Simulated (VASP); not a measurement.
Band gaps of InSb (zinc blende) from VASP (PAW), without and with spin-orbit coupling. Semilocal levels are at their own relaxed cell, hybrids and mBJ at PBE's; 0.00 means no gap at that level. mBJ is a potential without an energy functional, so only the levels count. Unless said otherwise, spin-orbit coupling is left out, though it shifts the bands of the heavy elements here.

The cell of the mBJ (TB09) run:

```
InSb
1.0
    0.00000     3.31666     3.31666
    3.31666     0.00000     3.31666
    3.31666     3.31666     0.00000
In Sb
1 1
Cartesian
  3.31666   0.00000   3.31666
  1.65833   1.65833   1.65833
```

The runs with SOC use a slightly smaller cell and a lower cutoff (350 eV against 520 eV).

| level | gap without SOC (eV) | gap with SOC (eV) |
|---|---|---|
| mBJ (TB09) | 0.10 | [?] |
| HSE06 | 0.06 | [?] |

Question: Complete the blanks.

Answer: 
- mBJ (TB09), gap with SOC (eV): 0.00
- HSE06, gap with SOC (eV): 0.00
Spin-orbit coupling splits the top of the valence band at Γ and raises its upper part, which closes these small gaps. Real InSb is a narrow-gap semiconductor; PBE's cell is larger than the measured one, which narrows the gap here.

Only levels that ran to the end are used. Left out are those held back, those with too coarse a band path, GW runs whose mesh misses a band edge, hybrids' fits of cells that aren't cubic and levels without matching references; a question may draw on a part of the rest.

The compound is InSb in the zinc blende structure.
